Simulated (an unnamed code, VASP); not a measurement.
# Si27C28 (start site: C_i (4-fold void)): VASP beside the unnamed code, part 2 of 2

Wanted: the spread between two codes on one cell, functional and k mesh. Of the first pair: The structure shown is the start of the unnamed-code relaxation below; VASP solves that cell, so the two are compared at the walk's first step.

VASP 6.6.1 and the unnamed code.

So far: The starting structure; the unnamed code: relaxation, r2SCAN.

### Step 3. VASP: single point, r2SCAN, start cell, pair 1

Level of this step: r2SCAN; plane waves and PAW (Si, C) (VASP).

The same cell, functional and mesh now go to VASP, with its own data sets.

Lines of VASP's logs that name or quote its potential files are left out.

INCAR

```
SYSTEM = Si27C28
PREC = Accurate
ENCUT = 580
EDIFF = 1E-06
NELM = 120
ISMEAR = 0
SIGMA = 0.01
LREAL = Auto
ALGO = Normal
METAGGA = R2SCAN
LASPH = .TRUE.
NBANDS = 152
LORBIT = 11
LWAVE = .FALSE.
LCHARG = .FALSE.
ISIF = 2
ISYM = 0
GGA_COMPAT = .FALSE.
EFERMI = MIDGAP
LMIXTAU = .TRUE.
KPAR = 4
```

POSCAR

```
Si27C28
1.0
    0.0000000000      6.5348422423      6.5348422423
    6.5348422423      0.0000000000      6.5348422423
    6.5348422423      6.5348422423      0.0000000000
Si C
27 28
Direct
    0.9944029253      0.0051589616      0.9997170551
    0.9966830875      0.9959121431      0.3383424447
    0.9977320034      0.0020225431      0.6717531713
    0.0063626632      0.3328022191      0.9977066011
    0.9983167918      0.3340425704      0.3390515666
    0.9939609101      0.3338118074      0.6676605706
    0.9991949308      0.6632456973      0.0064293824
    0.0036689486      0.6695618406      0.3328040555
    0.9944425590      0.6677085442      0.6660630569
    0.3290414551      0.9984403602      0.9997187384
    0.3302957317      0.0039325356      0.3287962311
    0.3367192227      0.9950531323      0.6707173391
    0.3330524165      0.3392805699      0.9952904754
    0.3297672568      0.3397581637      0.3314236090
    0.3326745956      0.3284291985      0.6724964180
    0.3385124565      0.6655801837      0.9946247363
    0.3296005351      0.6704457946      0.3372040852
    0.3295335863      0.6721277786      0.6632963489
    0.6609665298      0.0023221678      0.0044233662
    0.6623123925      0.0060945618      0.3331436199
    0.6672751749      0.9936832446      0.6685263145
    0.6718378711      0.3335743112      0.9943701013
    0.6614028832      0.3381857462      0.3316411353
    0.6719408575      0.3285377704      0.6644764080
    0.6722776675      0.6646738114      0.9953148831
    0.6617527768      0.6705326368      0.3369314696
    0.6696557220      0.6655073434      0.6705783151
    0.0816144415      0.0808213084      0.0899392025
    0.0860093449      0.0771160927      0.4202339396
    0.0897466960      0.0827647371      0.7471370110
    0.0868265796      0.4157765252      0.0866230552
    0.0887408569      0.4175172711      0.4156583127
    0.0784809305      0.4213683204      0.7526130422
    0.0884275364      0.7505380877      0.0833842624
    0.0793922762      0.7494854227      0.4229453287
    0.0895844885      0.7460728690      0.7480187461
    0.4153563926      0.0777780826      0.0878609580
    0.4129202971      0.0892096516      0.4136386006
    0.4218134727      0.0852454397      0.7477901254
    0.4220730046      0.4177177350      0.0820228676
    0.4111060987      0.4211230200      0.4191101175
    0.4105352357      0.4205154307      0.7498128981
    0.4119360346      0.7480849298      0.0889378777
    0.4194291765      0.7436106825      0.4198048550
    0.4116376341      0.7549137098      0.7521907672
    0.7484223519      0.0860482899      0.0778638537
    0.7529038678      0.0842448799      0.4101763900
    0.7537187307      0.0845423622      0.7514801150
    0.7513540217      0.4188283203      0.0767871635
    0.7494824387      0.4163299433      0.4224694947
    0.7458384333      0.4170933894      0.7477402390
    0.7463883318      0.7460903904      0.0861117957
    0.7554794465      0.7516700202      0.4133853427
    0.7523525156      0.7433897897      0.7517757610
    0.2442746804      0.9173735612      0.2499921864
```

KPOINTS

```
Points of the shifted mesh
8
Reciprocal
 0.2500000000  0.2500000000  0.2500000000 1
 0.2500000000  0.2500000000  0.7500000000 1
 0.2500000000  0.7500000000  0.2500000000 1
 0.2500000000  0.7500000000  0.7500000000 1
 0.7500000000  0.2500000000  0.2500000000 1
 0.7500000000  0.2500000000  0.7500000000 1
 0.7500000000  0.7500000000  0.2500000000 1
 0.7500000000  0.7500000000  0.7500000000 1
```

The projector-augmented-wave data sets are Si and C (PBE family, release 64).

The run is started by

```bash
> mpirun -np 8 vasp_std
```

Numbers of over 12 decimals in the logs are rounded to 6 here.

The program printed:

```text
[banner, memory and clock lines left out]
running    8 mpi-ranks, on    1 nodes
[...]
|                                                                             |
|           W    W    AA    RRRRR   N    N  II  N    N   GGGG   !!!           |
|           W    W   A  A   R    R  NN   N  II  NN   N  G    G  !!!           |
|           W    W  A    A  R    R  N N  N  II  N N  N  G       !!!           |
|           W WW W  AAAAAA  RRRRR   N  N N  II  N  N N  G  GGG   !            |
|           WW  WW  A    A  R   R   N   NN  II  N   NN  G    G                |
|           W    W  A    A  R    R  N    N  II  N    N   GGGG   !!!           |
|                                                                             |
|     For optimal performance we recommend to set                             |
|       NCORE = 2 up to number-of-cores-per-socket                            |
|     NCORE specifies how many cores store one orbital (NPAR=cpu/NCORE).      |
|     This setting can greatly improve the performance of VASP for DFT.       |
[...]
|               ----> ADVICE to this user running VASP <----                  |
|                                                                             |
|     You enforced a specific xc type in the INCAR file but a different       |
|     [... a line on the potential file left out ...]
|     I HOPE YOU KNOW WHAT YOU ARE DOING!                                     |
|                                                                             |

 LDA part: xc-table for (None), standard interpolation
 POSCAR, INCAR and KPOINTS ok, starting setup
[...]
entering main loop
       N       E                     dE             d eps       ncg     rms          rms(c)
DAV:   1     0.608667914517E+03    0.60867E+03   -0.11151E+05  2432   0.148E+03
DAV:   2    -0.519556685648E+03   -0.11282E+04   -0.10669E+04  2960   0.251E+02
DAV:   3    -0.598640393579E+03   -0.79084E+02   -0.78006E+02  3016   0.611E+01
DAV:   4    -0.600326592328E+03   -0.16862E+01   -0.16796E+01  2952   0.970E+00
[...]
DAV:  18    -0.519127408230E+03   -0.47941E-04   -0.62956E-05  2792   0.228E-02    0.136E-02
DAV:  19    -0.519127414129E+03   -0.58986E-05   -0.78582E-06  2880   0.939E-03    0.109E-02
DAV:  20    -0.519127413206E+03    0.92314E-06   -0.32540E-06  2064   0.668E-03
   1 F= -.51912741E+03 E0= -.51912682E+03  d E =-.118268E-02
```

Hardware: 8 MPI ranks of Intel Xeon Platinum 8259CL at 2.50GHz (Skylake/Cascade Lake), shared host.

From OUTCAR (step 3):

```text
  Total       11.5635501     15.0303050     17.1250065     -2.0160113     -0.1607588     -4.3762366
  in kB       33.1945243     43.1462501     49.1593362     -5.7871966     -0.4614769    -12.5624994
  external PRESSURE =      41.8333702 kB  Pullay stress =       0.0000000 kB

 POSITION                                       TOTAL-FORCE (eV/Angst)
 -----------------------------------------------------------------------------------
      6.56671     13.03126      6.53198        -0.942088      0.730618      0.040862
      8.71914      8.72418     13.02130         1.036412     -0.677323     -0.181929
      4.40302     10.90982      6.53324        -1.292976      0.779398     -0.093718
      8.69467      6.56143      2.21639         0.984669     -0.253297     -0.638945
      4.39856      8.73949      8.70676        -0.692115     -0.101450      0.229793
      6.54446     10.85843      8.67679        -0.167805      0.885119      1.186757
      4.37622      6.57160     10.86379        -0.144833     -0.488500      0.819833
      6.55030      2.19880      4.39946        -0.461894     -0.336189     -0.602031
      8.71599     10.85114     10.86190         0.035938      1.735650      0.813003
     13.05765      8.68324      8.67488        -0.594858      0.146825      1.357192
      2.17433      4.30706      2.18413         0.579322      2.188671      0.198982
     10.88555      6.58344      8.70292         0.229422     -1.487277      1.161314
      8.72121      8.68051      4.39359        -0.067286      1.150531     -0.226392
      4.38607      4.32078      4.37524        -0.561129      0.972993      0.329793
[...]
-----------------------------------------------------------------------------------
    total drift:                               -0.013435      0.003538     -0.006803

  FREE ENERGIE OF THE ION-ELECTRON SYSTEM (eV)
  ---------------------------------------------------
  free  energy   TOTEN  =      -519.1274132056 eV

  energy  without entropy=     -519.1262305232  energy(sigma->0) =     -519.12682186

[... 1 further part left out ...]
```

The run ends at a pressure of 4.18 GPa, with forces up to 3.3 eV/Å.

### Step 4. Differences

Known differences besides the potentials themselves: VASP keeps PBE cores, the unnamed code makes them for the functional; fixed occupations in the unnamed code, narrow Gaussian smearing in VASP; the cutoff is 500 eV in the unnamed code and 580 eV in VASP (PREC = Accurate, projectors in real space). Total energies have different zeros and are not compared.

Forces on 9 of the 55 atoms, those with the largest forces and the largest differences (eV/Å; atoms numbered as in POSCAR):

| atom | unnamed code x, y, z | VASP x, y, z |
| --- | --- | --- |
| Si10 | -0.577, 0.177, 1.318 | -0.595, 0.147, 1.357 |
| Si11 | 0.570, 2.184, 0.179 | 0.579, 2.189, 0.199 |
| Si27 | -0.957, -1.836, -0.494 | -0.957, -1.824, -0.494 |
| C28 | -0.229, -2.677, 0.422 | -0.235, -2.690, 0.430 |
| C29 | 2.272, -1.033, -0.160 | 2.274, -1.025, -0.152 |
| C36 | 1.655, -1.161, -1.102 | 1.652, -1.157, -1.098 |
| C37 | -0.055, -1.569, 2.875 | -0.046, -1.558, 2.904 |
| C43 | -2.168, 0.014, 0.999 | -2.177, 0.013, 0.996 |
| C55 | 0.123, 0.014, 0.579 | 0.148, 0.019, 0.529 |

The forces differ by 8.6 meV/Å r.m.s., which is 1.0 % of the r.m.s. force of 0.880 eV/Å (both taken over all components).

### Step 5. The unnamed code: relaxation, r2SCAN

This run makes the geometry at which the two programs are then compared.

The structure compared here is the end of the unnamed-code relaxation.

This is the run of step 2 again, met here at its other cell.

### Step 6. VASP: single point, r2SCAN, relaxed atoms in a fixed cell, pair 2

The same cell, functional and mesh now go to VASP, with its own data sets.

INCAR is that of step 3.

POSCAR

```
Si27C28
1.0
    0.0000000000      6.5348422400      6.5348422400
    6.5348422400      0.0000000000      6.5348422400
    6.5348422400      6.5348422400      0.0000000000
Si C
27 28
Direct
    0.9984709060      0.0009339818      0.9919905779
    0.9821969604      0.9786616097      0.3939683891
    0.0014226717      0.9976001352      0.6754270333
    0.9983195304      0.3433149962      0.9917928847
    0.9995623801      0.3321143123      0.3369872403
    0.0020775422      0.3328830311      0.6664075928
    0.0012381396      0.6641148381      0.0047722016
    0.9996452041      0.6653192218      0.3371049018
    0.0014283135      0.6595599066      0.6755370351
    0.3459559103      0.9960771522      0.9961221912
    0.3336208921      0.9996372075      0.3327684760
    0.3380777693      0.9990961303      0.6661827043
    0.3361484926      0.3321588636      0.9998914562
    0.3356143592      0.3324509569      0.3335873451
    0.3379754990      0.3307026051      0.6662865828
    0.3362675634      0.6658823921      0.9999111926
    0.3336114348      0.6680127367      0.3328132308
    0.3348278769      0.6658404879      0.6675594733
    0.6687131667      0.9988580070      0.0027982693
    0.6683481081      0.9978910330      0.3361010050
    0.6677224351      0.9971424792      0.6719706540
    0.6676869362      0.3322756685      0.0020276408
    0.6684056265      0.3316579990      0.3360972286
    0.6680554269      0.3315324456      0.6693267905
    0.6687315503      0.6637409326      0.0027741138
    0.6664627522      0.6659153428      0.3357771704
    0.6680609794      0.6652226849      0.6693284675
    0.1033043758      0.1049864706      0.0221792525
    0.0827007683      0.0838260556      0.4320621794
    0.0872146245      0.0831249009      0.7478757117
    0.0845627512      0.4127040480      0.0858843441
    0.0852458743      0.4161345060      0.4165412639
    0.0872180402      0.4160791544      0.7477800196
    0.0846519331      0.7512263789      0.0859426713
    0.0827682432      0.7351210225      0.4324721745
    0.0846856298      0.7471916469      0.7551962200
    0.4223514928      0.0850830972      0.0814391656
    0.4188838376      0.0824926502      0.4162340746
    0.4264761361      0.0809575531      0.7456916117
    0.4176198283      0.4163397253      0.0838848899
    0.4189612457      0.4163588647      0.4163539055
    0.4184559498      0.4160426951      0.7504683683
    0.4224278824      0.7453246169      0.0814587353
    0.4164815182      0.7502040816      0.4172781974
    0.4184566378      0.7492021203      0.7504395680
    0.7520054100      0.0819309177      0.0864557795
    0.7466293389      0.0818121556      0.4238347064
    0.7525577525      0.0809760278      0.7536924404
    0.7519050754      0.4139311490      0.0864348341
    0.7505317757      0.4156675487      0.4193578042
    0.7520625243      0.4150946432      0.7519744124
    0.7514758512      0.7483010167      0.0861552180
    0.7505452253      0.7485678849      0.4193737872
    0.7525603094      0.7469822997      0.7536607179
    0.1278407123      0.0114351355      0.1825721872
```

KPOINTS is that of step 3.

The run is started by

```bash
> mpirun -np 8 vasp_std
```

The program printed:

```text
[banner, memory and clock lines left out]
running    8 mpi-ranks, on    1 nodes
[...]
[... a notice as in an earlier step ...]

 [... a notice as in an earlier step ...]

 LDA part: xc-table for (None), standard interpolation
 POSCAR, INCAR and KPOINTS ok, starting setup
[...]
entering main loop
       N       E                     dE             d eps       ncg     rms          rms(c)
DAV:   1     0.608166074946E+03    0.60817E+03   -0.11157E+05  2432   0.148E+03
DAV:   2    -0.527308098297E+03   -0.11355E+04   -0.10711E+04  2984   0.252E+02
DAV:   3    -0.606137503661E+03   -0.78829E+02   -0.77912E+02  2992   0.614E+01
DAV:   4    -0.607810460995E+03   -0.16730E+01   -0.16675E+01  2984   0.976E+00
[...]
DAV:  25    -0.524745767347E+03    0.15404E-05   -0.24473E-06  1968   0.362E-03    0.994E-03
DAV:  26    -0.524745766260E+03    0.10870E-05   -0.16530E-06  1640   0.311E-03    0.578E-04
DAV:  27    -0.524745766161E+03    0.98844E-07   -0.28270E-07  1408   0.143E-03
   1 F= -.52474577E+03 E0= -.52474577E+03  d E =0.000000E+00
```

Parts of OUTCAR (step 6):

```text
  Total       15.4114153     12.5768563     15.4734347      4.4236500     -5.7098438     -9.8543969
  in kB       44.2402720     36.1033386     44.4183059     12.6986052    -16.3907750    -28.2882001
  external PRESSURE =      41.5873055 kB  Pullay stress =       0.0000000 kB

 POSITION                                       TOTAL-FORCE (eV/Angst)
 -----------------------------------------------------------------------------------
      6.48861     13.00735      6.53095         0.011540     -0.002521      0.021407
      8.96992      8.99302     12.81390        -0.039769     -0.021682      0.041134
     10.93297      4.42311      6.52846         0.003407      0.002892      0.021611
      8.72472     13.00507      8.76737        -0.023161     -0.003000     -0.012229
      4.37247      8.73414      8.70230         0.006831      0.011320     -0.004280
      6.53021      4.36844      2.18891        -0.002448      0.012331     -0.000648
      4.37107      0.03928      4.34798         0.002808     -0.006158      0.006070
      6.55068      8.73545     10.88028         0.005595      0.009130     -0.004525
      8.72465      4.42386      4.31945        -0.023689      0.000834     -0.002377
     13.01871      8.77027      8.76997         0.001071     -0.008539     -0.005655
      8.70706      4.35475      8.71263         0.014572      0.012730     -0.004485
     10.88233      6.56268      8.73822         0.001834     -0.007690     -0.009650
      8.70474      8.73081      4.36728        -0.001622     -0.001542      0.011325
      4.35246      4.37313      4.36570         0.005058      0.009528     -0.003948
[...]
-----------------------------------------------------------------------------------
    total drift:                               -0.008489      0.015830     -0.008403

  FREE ENERGIE OF THE ION-ELECTRON SYSTEM (eV)
  ---------------------------------------------------
  free  energy   TOTEN  =      -524.7457661610 eV

  energy  without entropy=     -524.7457661610  energy(sigma->0) =     -524.74576616

[... 1 further part left out ...]
```

The run ends at a pressure of 4.16 GPa, with forces up to 0.15 eV/Å.

### Step 7. Differences

Compared:

| quantity | unnamed code | VASP | difference |
| --- | --- | --- | --- |
| gap on the k mesh (eV) | 0.552 | 0.568 | -0.016 |

The largest component of a force difference here is 126 meV/Å. A gap on the mesh is an upper bound, since the band edges may lie between its points.

### Step 8. What came out

- r.m.s. force difference (single point, r2SCAN, start cell, pair 1): 0.98 % of the r.m.s. force
- r.m.s. force difference (single point, r2SCAN, relaxed atoms in a fixed cell, pair 2): 16 meV/Å

The r.m.s. force difference is 16 meV/Å (single point, r2SCAN, relaxed atoms in a fixed cell, pair 2), beyond the 12 meV/Å picked in this series as the mark of a large difference. What causes the difference of the single point, r2SCAN, relaxed atoms in a fixed cell, pair 2 pair stays open here. How closely two codes agree says nothing of how well the functional describes the real material.

[Lines on the potential files, build, host, timing and source positions are cut from VASP's logs without a mark.]

[Logs are printed without paths, hosts, clocks, repeated set-up lines and the standing remarks that a program may print on its own settings, such as how far it seeks lower states.]

[Hosts, paths, dates, database ids (printed as entryN), source tags and the programs' standing remarks are cut or masked in the printed files.]

[VASP runs that did not converge can be left out without a line of their own.]
